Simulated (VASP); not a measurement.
Computed with AM05 GGA, VASP's PBE PAW potentials (set 64) (plane waves; VASP 6.6.1).

VASP ran on this input.

**POSCAR**
```
CuZn
1
    2.9106130981     0.0000000000     0.0000000000
    0.0000000000     2.9106130981     0.0000000000
    0.0000000000     0.0000000000     2.9106130981
Zn Cu
1 1
Direct
  0.5000000000   0.5000000000   0.5000000000
  0.0000000000   0.0000000000   0.0000000000
```

KPOINTS:
```
k-points along high-symmetry lines
15
Line-mode
Reciprocal
  0.000000   0.000000   0.000000 ! GAMMA
  0.000000   0.500000   0.000000 ! X

  0.000000   0.500000   0.000000 ! X
  0.500000   0.500000   0.000000 ! M

  0.500000   0.500000   0.000000 ! M
  0.000000   0.000000   0.000000 ! GAMMA

  0.000000   0.000000   0.000000 ! GAMMA
  0.500000   0.500000   0.500000 ! R

  0.500000   0.500000   0.500000 ! R
  0.000000   0.500000   0.000000 ! X

  0.500000   0.500000   0.500000 ! R
  0.500000   0.500000   0.000000 ! M
```

### INCAR
```
SYSTEM  =  CuZn
LMAXMIX  =  4
ALGO  =  Normal
SIGMA  =  0.05
ICHARG  =  11   ! fixed density
EDIFF  =  1E-7   ! SCF stop (eV)
LCHARG  =  F
LASPH  =  T   ! aspherical one-centre terms
LWAVE  =  F
LORBIT  =  11   ! lm-projected
PREC  =  Accurate
GGA  =  AM   ! AM05
ISMEAR  =  0   ! Gaussian
NELM  =  100
LREAL  =  F
ENCUT  =  520   ! plane-wave cut-off (eV)
```

POTCAR, in this order: Zn Cu (PBE.64 set). Program: vasp_std. Read from the step before: CHGCAR.

Task: What will the output report for the number of k-points on the path (NKPTS), largest plane-wave count, number of space-group operations, FFT grid (NGX, NGY, NGZ)?

Result: 
```
Item                                          Result
--------------------------------------  ------------
number of k-points on the path (NKPTS)            90
largest plane-wave count                         691
number of space-group operations                  48
FFT grid (NGX, NGY, NGZ)                24 × 24 × 24
```

The compound is CuZn in the CsCl type structure. It was relaxed first. The electron count is odd and the run is not spin-polarised, which forces a metal.
